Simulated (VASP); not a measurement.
**BiRu: structure and properties in VASP**

Aim: relax BiRu, then compute properties on the relaxed cell. The steps: rough relaxation of the start cell, full relaxation (PBE + D3), density, ELF and potential (PBE + D3), bands along the symmetry lines (PBE + D3), density of states (PBE + D3), bands along the symmetry lines (PBE + D3), changed input and total energy, forces and stress (PBE + D3), changed input. The cell is invented: it takes the structure of COD entry 1538201, LuPd (space group 221 there), with all of its atoms replaced by other elements, volume scaled by an estimate. It may not be a known or stable phase.

Main program and level: VASP 6.6.1; PBE with D3; plane waves and PAW (Bi_d, Ru_pv); invented cell.

**1. The structure**

Before any relaxation, the start is as follows. It takes space group Pm-3m (No. 221, cubic). Conventional cell: a = 3.445 Å, b = 3.445 Å, c = 3.445 Å, α = 90.00°, β = 90.00°, γ = 90.00°. Nearest to Bi lie 8 Ru at 2.98 Å. Nearest to Ru lie 8 Bi at 2.98 Å. It derives from LuPd. it takes the structure of COD entry 1538201, LuPd (space group 221 there), with all of its atoms replaced by other elements, volume scaled by an estimate. Farther neighbours are not listed.

Structure file:

```cif
data_structure
_symmetry_space_group_name_H-M 'Pm-3m'
_symmetry_Int_Tables_number 221
_cell_length_a 3.4453
_cell_length_b 3.4453
_cell_length_c 3.4453
_cell_angle_alpha 90.000
_cell_angle_beta 90.000
_cell_angle_gamma 90.000
_cell_volume 40.90
loop_
_atom_site_label
_atom_site_type_symbol
_atom_site_symmetry_multiplicity
_atom_site_Wyckoff_symbol
_atom_site_fract_x
_atom_site_fract_y
_atom_site_fract_z
_atom_site_occupancy
Bi1 Bi 1 a 0.00000 0.00000 0.00000 1
Ru1 Ru 1 b 0.50000 0.50000 0.50000 1
```

**2. Rough relaxation of the start cell**

The start is only an estimate, so a cheap relaxation brings it near a minimum before any careful run. PBE, the usual starting point, adds the gradient of the density. A dispersion term adds the long-range attraction that semilocal functionals lack. D3 makes the C6 coefficients depend on coordination; zero damping switches the term off at short range.

Contents of INCAR:

```
SYSTEM = BiRu
PREC = Normal
ENCUT = 400
EDIFF = 1E-05
NELM = 60
ISMEAR = 0
SIGMA = 0.05
LREAL = .FALSE.
ALGO = Fast
GGA = PE
IVDW = 11
NBANDS = 20
LORBIT = 11
LWAVE = .FALSE.
LCHARG = .FALSE.
IBRION = 2
NSW = 40
ISIF = 3
EDIFFG = -0.04
```

Contents of POSCAR:

```
BiRu
1.0
    3.4452950000      0.0000000000      0.0000000000
    0.0000000000      3.4452950000      0.0000000000
    0.0000000000      0.0000000000      3.4452950000
Bi Ru
1 1
Direct
    0.0000000000      0.0000000000      0.0000000000
    0.5000000000      0.5000000000      0.5000000000
```

Contents of KPOINTS:

```
Automatic mesh
0
Gamma
5 5 5
0 0 0
```

PAW data sets: Bi_d and Ru_pv (PBE family, release 64).

Run with:

```bash
mpirun -np 1 vasp_std
```

The program printed:

```text
[banner, memory and clock lines left out]
running    1 mpi-ranks, on    1 nodes
 distrk:  each k-point on    1 cores,    1 groups
 distr:  one band on    1 cores,    1 groups

 POSCAR found type information on POSCAR BiRu
 POSCAR found :  2 types and       2 ions
 LDA part: xc-table for (Slater+PW92), standard interpolation
 POSCAR, INCAR and KPOINTS ok, starting setup
 FFT: planning ... GRIDC
 FFT: planning ... GRID_SOFT
 FFT: planning ... GRID
 WAVECAR not read
 entering main loop
       N       E                     dE             d eps       ncg     rms          rms(c)
DAV:   1     0.256654903620E+03    0.25665E+03   -0.13958E+04   416   0.149E+03
DAV:   2     0.192129031816E+01   -0.25473E+03   -0.24748E+03   412   0.437E+02
DAV:   3    -0.118465530766E+02   -0.13768E+02   -0.13576E+02   476   0.109E+02
DAV:   4    -0.121666877250E+02   -0.32013E+00   -0.31998E+00   484   0.167E+01
DAV:   5    -0.121774437787E+02   -0.10756E-01   -0.10755E-01   528   0.299E+00    0.534E+00
RMM:   6    -0.120740002419E+02    0.10344E+00   -0.57548E-01   400   0.608E+00    0.231E+00
RMM:   7    -0.120109108081E+02    0.63089E-01   -0.99579E-02   424   0.268E+00    0.176E+00
RMM:   8    -0.119985992511E+02    0.12312E-01   -0.37185E-02   403   0.165E+00    0.303E-01
RMM:   9    -0.119983266864E+02    0.27256E-03   -0.43049E-03   460   0.858E-01    0.977E-02
RMM:  10    -0.119983394757E+02   -0.12789E-04   -0.11618E-03   452   0.331E-01    0.450E-02
RMM:  11    -0.119983529336E+02   -0.13458E-04   -0.31238E-04   445   0.189E-01    0.161E-02
RMM:  12    -0.119983540579E+02   -0.11244E-05   -0.15459E-04   460   0.107E-01    0.491E-03
RMM:  13    -0.119983564232E+02   -0.23653E-05   -0.26077E-05   273   0.448E-02
   1 F= -.12805192E+02 E0= -.12798982E+02  d E =-.128052E+02
 curvature:   0.00 expect dE= 0.000E+00 dE for cont linesearch  0.000E+00
 trial: gam= 0.00000 g(F)=  0.000E+00 g(S)=  0.416E+00 ort = 0.000E+00 (trialstep = 0.100E+01)
 search vector abs. value=  0.416E+00
 bond charge predicted
       N       E                     dE             d eps       ncg     rms          rms(c)
DAV:   1    -0.275822960729E+02   -0.15584E+02   -0.28559E+02   464   0.206E+02    0.383E+01
RMM:   2    -0.136327616298E+02    0.13950E+02   -0.46803E+01   401   0.670E+01    0.106E+01
RMM:   3    -0.118863493954E+02    0.17464E+01   -0.42230E+00   449   0.253E+01    0.565E+00
RMM:   4    -0.117106494131E+02    0.17570E+00   -0.14563E+00   449   0.119E+01    0.279E+00
RMM:   5    -0.117420768662E+02   -0.31427E-01   -0.28706E-01   488   0.434E+00    0.117E+00
RMM:   6    -0.117487483137E+02   -0.66714E-02   -0.43302E-02   503   0.216E+00    0.281E-01
RMM:   7    -0.117500452271E+02   -0.12969E-02   -0.13227E-02   507   0.105E+00    0.126E-01
RMM:   8    -0.117500834794E+02   -0.38252E-04   -0.27208E-03   481   0.556E-01    0.229E-02
RMM:   9    -0.117501749855E+02   -0.91506E-04   -0.99646E-04   458   0.249E-01    0.126E-02
RMM:  10    -0.117501838555E+02   -0.88700E-05   -0.10856E-04   362   0.883E-02    0.840E-03
RMM:  11    -0.117501850231E+02   -0.11676E-05   -0.26526E-05   272   0.493E-02
   2 F= -.12745449E+02 E0= -.12740796E+02  d E =0.597428E-01
 trial-energy change:    0.059743  1 .order    0.120493   -0.415624    0.656610
 step:   0.4724(harm=  0.3876)  dis= 0.00000  next Energy=   -12.909755 (dE=-0.105E+00)
 bond charge predicted
       N       E                     dE             d eps       ncg     rms          rms(c)
DAV:   1    -0.168074280711E+02   -0.50572E+01   -0.95010E+01   464   0.147E+02    0.156E+01
RMM:   2    -0.136549330030E+02    0.31525E+01   -0.16172E+01   403   0.361E+01    0.783E+00
RMM:   3    -0.121029200775E+02    0.15520E+01   -0.22833E+00   429   0.165E+01    0.374E+00
RMM:   4    -0.120121664095E+02    0.90754E-01   -0.52079E-01   446   0.782E+00    0.151E+00
RMM:   5    -0.120207708981E+02   -0.86045E-02   -0.12281E-01   489   0.336E+00    0.577E-01
RMM:   6    -0.120227695441E+02   -0.19986E-02   -0.22953E-02   479   0.159E+00    0.166E-01
RMM:   7    -0.120233819566E+02   -0.61241E-03   -0.66527E-03   472   0.874E-01    0.122E-01
RMM:   8    -0.120233602300E+02    0.21727E-04   -0.17272E-03   472   0.456E-01    0.241E-02
RMM:   9    -0.120234028437E+02   -0.42614E-04   -0.47360E-04   472   0.202E-01    0.104E-02
RMM:  10    -0.120234101858E+02   -0.73420E-05   -0.66311E-05   333   0.100E-01
   3 F= -.12912521E+02 E0= -.12906344E+02  d E =-.107329E+00
 curvature:  -0.19 expect dE=-0.197E-04 dE for cont linesearch -0.197E-04
 trial: gam=-0.01554 g(F)=  0.785E-65 g(S)=  0.104E-03 ort = 0.656E-02 (trialstep = 0.894E+00)
 search vector abs. value=  0.259E-07
 reached required accuracy - stopping structural energy minimisation
```

It took 16 s on 1 MPI rank of AMD EPYC 7R43, shared host; peak memory 0.1 GiB.

The logs omit lines about the potential files and the build; timing stands in the text.

Parts of OUTCAR (step 2):

```text
ion  position               nearest neighbor table
   1  0.000  0.000  0.000-   2 2.98   2 2.98   2 2.98   2 2.98   2 2.98   2 2.98   2 2.98   2 2.98

  LATTYP: Found a simple cubic cell.
 ALAT       =     3.4452950000

 Subroutine GETGRP returns: Found 48 space group operations
 (whereof 48 operations were pure point group operations)

The static configuration has the point symmetry O_h .

 Found     10 irreducible k-points:

   k-points           NKPTS =     10   k-points in BZ     NKDIM =     10   number of bands    NBANDS=     20

   dimension x,y,z NGX =    18 NGY =   18 NGZ =   18
   dimension x,y,z NGXF=    36 NGYF=   36 NGZF=   36

   ENCUT  =  400.0 eV  29.40 Ry    5.42 a.u.   5.62  5.62  5.62*2*pi/ulx,y,z

   NELECT =      29.0000    total number of electrons

 k-points in reciprocal lattice and weights: Automatic mesh
   0.00000000  0.00000000  0.00000000       0.008
   0.20000000  0.00000000  0.00000000       0.048
   0.40000000  0.00000000  0.00000000       0.048
   0.20000000  0.20000000  0.00000000       0.096
   0.40000000  0.20000000  0.00000000       0.192
   0.40000000  0.40000000  0.00000000       0.096
   0.20000000  0.20000000  0.20000000       0.064
   0.40000000  0.20000000  0.20000000       0.192
   0.40000000  0.40000000  0.20000000       0.192
   0.40000000  0.40000000  0.40000000       0.064

 Edisp (eV)   -0.99526

 average (electrostatic) potential at core
       1 -99.4408       2 -67.4542

 E-fermi :  11.8736

 k-point     1 :       0.0000    0.0000    0.0000
  band No.  band energies     occupation
    ...
     10       8.7542      2.00000
     11       8.7542      2.00000
     12      11.0206      2.00000
     13      11.0206      2.00000
     14      11.0206      2.00000
     15      12.9189      0.00000
     16      12.9189      0.00000
     17      12.9189      0.00000
     18      16.1775      0.00000
     19      21.2887      0.00000
    ...

 k-point     2 :       0.2000    0.0000    0.0000
  band No.  band energies     occupation
    ...
     11       8.8115      2.00000
     12      10.0465      2.00000
     13      10.0465      2.00000
     14      10.9943      2.00000
     15      11.2400      2.00000
     16      14.5588      0.00000
     17      14.5588      0.00000
     18      17.9784      0.00000
     19      20.4944      0.00000
     20      23.3860      0.00000

 k-point     3 :       0.4000    0.0000    0.0000
  band No.  band energies     occupation
    ...
     11       8.9091      2.00000
     12       9.2237      2.00000
     13       9.2237      2.00000
     14      10.9518      2.00000
     15      11.8027      1.95518
     16      17.2560      0.00000
     17      17.2559      0.00000
     18      18.5486      0.00000
     19      19.4853      0.00000
     20      21.6634      0.00000

 Edisp (eV)   -0.88911

  Total      -0.03783    -0.03783    -0.03783    -0.00000    -0.00000     0.00000
  in kB      -1.61051    -1.61051    -1.61051    -0.00000    -0.00000     0.00000
  external pressure =       -1.61 kB  Pullay stress =        0.00 kB

  energy-cutoff  :      400.00
  volume of cell :       37.64
      direct lattice vectors                 reciprocal lattice vectors
     3.351218469  0.000000000  0.000000000     0.298398928 -0.000000000  0.000000000
     0.000000000  3.351218469  0.000000000    -0.000000000  0.298398928 -0.000000000
    -0.000000000  0.000000000  3.351218469    -0.000000000 -0.000000000  0.298398928

 POSITION                                       TOTAL-FORCE (eV/Angst)
 -----------------------------------------------------------------------------------
      0.00000      0.00000      0.00000        -0.000000     -0.000000      0.000000
      1.67561      1.67561      1.67561         0.000000      0.000000      0.000000
 -----------------------------------------------------------------------------------
    total drift:                                0.000000     -0.000000     -0.000000

  FREE ENERGIE OF THE ION-ELECTRON SYSTEM (eV)
  ---------------------------------------------------
  free  energy   TOTEN  =       -12.9125213457 eV

  energy  without entropy=      -12.9001674426  energy(sigma->0) =      -12.90634439

 reached required accuracy - stopping structural energy minimisation

 total charge
# of ion       s       p       d       tot
------------------------------------------
    1        1.467   1.418  10.010  12.895
    2        0.248   6.143   6.210  12.601
--------------------------------------------------
tot          1.716   7.561  16.219  25.496

[... 3 further parts left out ...]
```

This run has no spin polarisation. Its electron count is odd, so without a moment it is a metal by construction. The k-mesh is coarse for a metal. This relaxation is a rough one on cheap settings, only to bring the start near its minimum. Dispersion corrections of this kind ignore metallic screening and tend to overbind metals. The run keeps the 48 symmetry operations of its start, so it cannot find a distortion of lower symmetry.

The steps of the relaxation:

| step | energy less that of the first step (eV) | largest force (eV/Å) | pressure (GPa) | volume (Å³) |
| --- | --- | --- | --- | --- |
| 1 | 0.0000 | 0.0000 | -9.39 | 40.90 |
| 2 | 0.0597 | 0.0000 | 17.73 | 34.21 |
| 3 | -0.1073 | 0.0000 | -0.16 | 37.64 |

| conventional cell, symmetrised | before | after | change |
| --- | --- | --- | --- |
| a (Å) | 3.445 | 3.351 | -2.7 % |
| b (Å) | 3.445 | 3.351 | -2.7 % |
| c (Å) | 3.445 | 3.351 | -2.7 % |
| volume (Å³/atom) | 20.45 | 18.82 | -8.0 % |

Final coordinates:

```xyz
2
Lattice="3.3512 0.0000 0.0000 0.0000 3.3512 0.0000 0.0000 0.0000 3.3512" Properties=species:S:1:pos:R:3 pbc="T T T"
Bi    0.0000    0.0000    0.0000
Ru    1.6756    1.6756    1.6756
```

Numbers from this step:

| Property | Result |
| --- | --- |
| electrons | 29 |
| bands | 20 |
| irreducible k-points | 10 |
| symmetry operations | 48 |
| free energy (TOTEN) | -12.91 eV |
| energy at zero smearing | -12.91 eV |
| Fermi energy | 11.87 eV |
| pressure | -0.1611 GPa |
| metallic | yes |
| SCF cycles over all ionic steps | 34 |

It ends with forces that vanish by symmetry and a pressure of -0.16 GPa.

(Part 1 of 4 ends here.)

[Lines on the potential files, build, host, timing and source positions are cut from VASP's logs without a mark.]

[Logs are printed without paths, hosts, clocks, repeated set-up lines and the standing remarks that a program may print on its own settings, such as how far it seeks lower states.]

[Hosts, paths, dates, database ids (printed as entryN), source tags and the programs' standing remarks are cut or masked in the printed files.]

[A measured line is paired with the nearest computed mode of its activity, which favours agreement.]

[In band tables of VASP the shares of atoms and orbitals are scaled to a sum of 1 inside the atoms' spheres.]
